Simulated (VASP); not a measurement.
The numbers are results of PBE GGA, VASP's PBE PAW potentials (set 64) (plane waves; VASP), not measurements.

Gaps are without spin-orbit coupling.

- volume per atom = 16.97 Å^3/atom
- band gap (over mesh and band path) = 6.30 eV
- smallest direct gap (over mesh and band path) = 6.30 eV
- Hill bulk modulus = 32.2 GPa
- Hill shear modulus = 20.9 GPa

### Question
Which crystal, with its cell left at the starting size and not relaxed, gives these values?
A) BeSe, F-43m (216)
B) AgCl, Fm-3m (225)
C) NaCl, Fm-3m (225)
D) LiCl, Fm-3m (225)

### Answer
D, LiCl, Fm-3m (225)
